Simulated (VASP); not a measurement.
Data:

```
CELL_PARAMETERS angstrom
      0.00000     2.54580     2.54580
      2.54580     0.00000     2.54580
      2.54580     2.54580     0.00000
ATOMIC_POSITIONS crystal
  Li 0.00000 0.00000 0.00000
  Cl 0.50000 0.50000 0.50000
```

These are r2SCAN meta-GGA, VASP's PBE PAW potentials (set 64) (plane waves; VASP) values and carry that method's errors. Run with 600 eV cut-off, 8×8×8 Γ-centred mesh, Gaussian smearing of 0.050 eV, potentials Li_sv Cl.

Stress in GPa, positive for a compressed cell; the cube axes lie along x, y and z, and the ions stay on their sites.

```
strain                                      σxx    σyy    σzz
----------------------------------------  -----  -----  -----
none                                      -0.09  -0.09  -0.09
εxx = -0.5 %, εyy = -0.5 %, εzz = -0.5 %   0.46   0.46   0.46
εxx = +0.5 %, εzz = +0.5 %                -0.54  -0.33  -0.54
εyy = -1.0 %                               0.15   0.58   0.15
```

**Question.** Fit C11 and C12 to these rows.

**Answer.** Least squares on Δσ_i = −C11 ε_i − C12 (ε_j + ε_k) over all components shown gives C11 = 66 GPa and C12 = 23 GPa.

Left out are shears, moved atoms, failed runs and, from the fit, strains over 2.5 %.

The compound is LiCl in the rock salt structure.
